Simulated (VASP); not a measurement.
# CoIr (1 ML Co on Ir(001), 1 substrate layers) in VASP: single point with PBE

Aim: the single point of CoIr (1 ML Co on Ir(001), 1 substrate layers) with PBE.

Program: VASP 6.6.1. These are calculated values, not measurements. Logs are shortened: lines on timing, memory, paths and dates and some standing lists are left out, and cuts for length are marked.

## 1. The cell of the first run

The cell holds a slab with vacuum, 2 atoms: a = 2.709 Å, b = 2.709 Å, c = 15.765 Å, α = 90.00°, β = 90.00°, γ = 90.00°.

## 2. Single point, PBE, collinear spin, ferromagnetic start

Input file INCAR:

```
SYSTEM = CoIr
ALGO = Normal ; EDIFF = 1E-6
ENCUT = 520 ; GGA = PE
ISIF = 2 ; ISMEAR = -1
ISPIN = 2 ; LASPH = .TRUE.
LCHARG = .FALSE. ; LMAXMIX = 4
LORBIT = 11 ; LREAL = .FALSE.
LWAVE = .FALSE. ; MAGMOM = 0 2
NBANDS = 20 ; NELM = 150
PREC = Accurate ; SIGMA = 0.1
```

Input file KPOINTS:

```
k-points
0
G
  10 10 1
  0 0 0
```

Input file POSCAR:

```
CoIr
1.0
    2.7090680000      0.0000000000      0.0000000000
    0.0000000000      2.7090680000      0.0000000000
    0.0000000000      0.0000000000     15.7646740000
Ir Co
1 1
Direct
    0.0000000000      0.0000000000      0.4505566946
    0.5000000000      0.5000000000      0.5494433054
```

Potentials or basis: VASP PAW PBE potentials, release 64 (Ir, Co).

Launch:

```bash
cat potpaw_PBE.64/Ir/POTCAR potpaw_PBE.64/Co/POTCAR > POTCAR
mpirun -np 1 vasp_std > vasp.out
```

OUTCAR:

```text
SYSTEM = CoIr
   EDIFF = 1E-6
   ENCUT = 520
   GGA = PE
   ISIF = 2
   ISMEAR = -1
   ISPIN = 2
   LASPH = .TRUE.
   LORBIT = 11
   LREAL = .FALSE.
   NELM = 150
   PREC = Accurate

 ion  position               nearest neighbor table
   1  0.000  0.000  0.451-   2 2.47   2 2.47   2 2.47   2 2.47
   2  0.500  0.500  0.549-   1 2.47   1 2.47   1 2.47   1 2.47

  LATTYP: Found a simple tetragonal cell.
 ALAT       =     2.7090680000
 C/A-ratio  =     5.8192241760

  Lattice vectors:

 A1 = (   2.7090680000,   0.0000000000,   0.0000000000)
 A2 = (   0.0000000000,   2.7090680000,   0.0000000000)
 A3 = (   0.0000000000,   0.0000000000,  15.7646740000)

Analysis of symmetry for initial positions (statically):
=====================================================================
 Subroutine PRICEL returns:
 Original cell was already a primitive cell.

 Routine SETGRP: Setting up the symmetry group for a
 simple tetragonal supercell.

 Subroutine GETGRP returns: Found  8 space group operations
 (whereof  8 operations were pure point group operations)
 out of a pool of 16 trial point group operations.

The static configuration has the point symmetry C_4v.

Analysis of symmetry for dynamics (positions and initial velocities):
=====================================================================
 Subroutine PRICEL returns:
 Original cell was already a primitive cell.

 Routine SETGRP: Setting up the symmetry group for a
 simple tetragonal supercell.

 Subroutine GETGRP returns: Found  8 space group operations
 (whereof  8 operations were pure point group operations)
 out of a pool of 16 trial point group operations.

The dynamic configuration has the point symmetry C_4v.

Analysis of structural, dynamic, and magnetic symmetry:
=====================================================================
 Subroutine PRICEL returns:
 Original cell was already a primitive cell.

 Routine SETGRP: Setting up the symmetry group for a
 simple tetragonal supercell.

 Subroutine GETGRP returns: Found  8 space group operations
 (whereof  8 operations were pure point group operations)
 out of a pool of 16 trial point group operations.

The overall configuration has the point symmetry C_4v.

 Subroutine INISYM returns: Found  8 space group operations
 (whereof  8 operations are pure point group operations),
 and found     1 'primitive' translations

[... 110 lines left out ...]
     AMIX_MAG =   1.60;   BMIX_MAG =  1.00
  volume/ion in A,a.u.               =      57.85       390.38
  Fermi-wavevector in a.u.,A,eV,Ry     =   0.880489  1.663883 10.548071  0.775261
  Thomas-Fermi vector in A             =   2.000856
   LORBIT       =     11    0 simple, 1 ext, 2 COOP (PROOUT), +10 PAW based schemes
   GGA     = PE    functional components
   LHFCALC =     F    Hartree Fock is set to
   AEXX    =    0.0000 exact exchange contribution
   IVDW    =     0    specifies the selected vdW correction
   LEPSILON=     F    determine dielectric tensor
   LRPA    =     F    only Hartree local field effects (RPA)
 spin polarized calculation
  energy-cutoff  :      520.00
  volume of cell :      115.70
 maximum number of plane-waves:      3142
   NGX = 11   NGY = 11   NGZ = 59

 number of electron      18.0000002 magnetization       2.4979222

 Free energy of the ion-electron system (eV)
  ---------------------------------------------------
  ext. energy  EPLUGINS =         0.00000000
  ---------------------------------------------------
  free energy    TOTEN  =       -13.60693071 eV

  energy without entropy =      -13.50244077  energy(sigma->0) =      -13.55468574

 E-fermi :  -1.4806     XC(G=0):  -4.2481

 val. band max:       -1.4946787929   @ k =   0.1000   0.1000   0.0000
 cond. band min:      -1.4678968504   @ k =   0.3000   0.3000   0.0000
 fundamental gap:      0.0267819424
 Fermi energy:        -1.4805739617

 spin component 1

 k-point     1 :       0.0000    0.0000    0.0000
  band No.  band energies     occupation
      1      -9.5802      1.00000
      2      -7.1054      1.00000
      3      -6.9687      1.00000
      4      -4.2219      1.00000
      5      -4.0425      1.00000
      6      -4.0425      1.00000
[... 459 lines left out ...]
      6      -2.9639      1.00000
[... 12 lines left out ...]
     19      11.3086      0.00000
     20      11.6475      0.00000
 Fermi energy:        -1.4805739617

 spin component 2

 k-point     1 :       0.0000    0.0000    0.0000
  band No.  band energies     occupation
      1      -9.4591      1.00000
      2      -6.7546      1.00000
      3      -6.3239      1.00000
      4      -3.0096      1.00000
      5      -3.0096      1.00000
      6      -2.9446      1.00000
[... 472 lines left out ...]
     19      11.4827      0.00000
     20      11.9830      0.00000

------------------------ aborting loop because EDIFF is reached ----------------------------------------

  FORCE on cell =-STRESS in cart. coord.  units (eV):
  Direction    XX          YY          ZZ          XY          YZ          ZX
  --------------------------------------------------------------------------------------
  -------------------------------------------------------------------------------------
  Total       -1.5482738     -1.5482738     -0.0295579      0.0000000      0.0000000      0.0000000
  in kB      -21.4404329    -21.4404329     -0.4093169      0.0000000      0.0000000      0.0000000
  external PRESSURE =     -14.4300609 kB  Pullay stress =       0.0000000 kB

 VOLUME and BASIS-vectors are now :
 -----------------------------------------------------------------------------
  energy-cutoff  :      520.00
  volume of cell :      115.70
      direct lattice vectors                 reciprocal lattice vectors
     2.709068000  0.000000000  0.000000000     0.369130638  0.000000000  0.000000000
     0.000000000  2.709068000  0.000000000     0.000000000  0.369130638  0.000000000
     0.000000000  0.000000000 15.764674000     0.000000000  0.000000000  0.063432964

 POSITION                                       TOTAL-FORCE (eV/Angst)
 -----------------------------------------------------------------------------------
      0.00000      0.00000      7.10288        -0.000000      0.000000      0.012049
      1.35453      1.35453      8.66179         0.000000      0.000000     -0.012049
 -----------------------------------------------------------------------------------
    total drift:                               -0.000000      0.000000     -0.000316

  FREE ENERGIE OF THE ION-ELECTRON SYSTEM (eV)
  ---------------------------------------------------
  free  energy   TOTEN  =       -13.6069307066 eV

  energy  without entropy=      -13.5024407693  energy(sigma->0) =      -13.55468574

 total charge

# of ion       s       p       d       tot
------------------------------------------
    1        0.706   0.508   6.985   8.200
    2        0.437   0.400   7.244   8.081
--------------------------------------------------
tot          1.144   0.908  14.229  16.281

 magnetization (x)

# of ion       s       p       d       tot
------------------------------------------
    1        0.006  -0.010   0.595   0.591
    2        0.004   0.005   1.793   1.803
--------------------------------------------------
tot          0.010  -0.005   2.388   2.394
```

Run time: 3 min. Hardware: 1 thread of Intel Xeon 6975P-C (Granite Rapids), shared host; peak memory 0.29 GiB.

Results:

```
Free energy                                           : -13.6069 eV
Largest force                                         : 0.012 eV/Å
Net moment                                            : 2.50 μB per cell
Site moments                                          : Ir +0.59; Co +1.80 μB
Valence electrons inside the program's atomic spheres : Ir 8.20; Co 8.08
```

Forces on the atoms (eV/Å):
```
Ir   0.000  0.000  0.012
Co   0.000  0.000 -0.012
```

Caveat: spin-orbit coupling is left out, which moves the levels of the heavy elements.
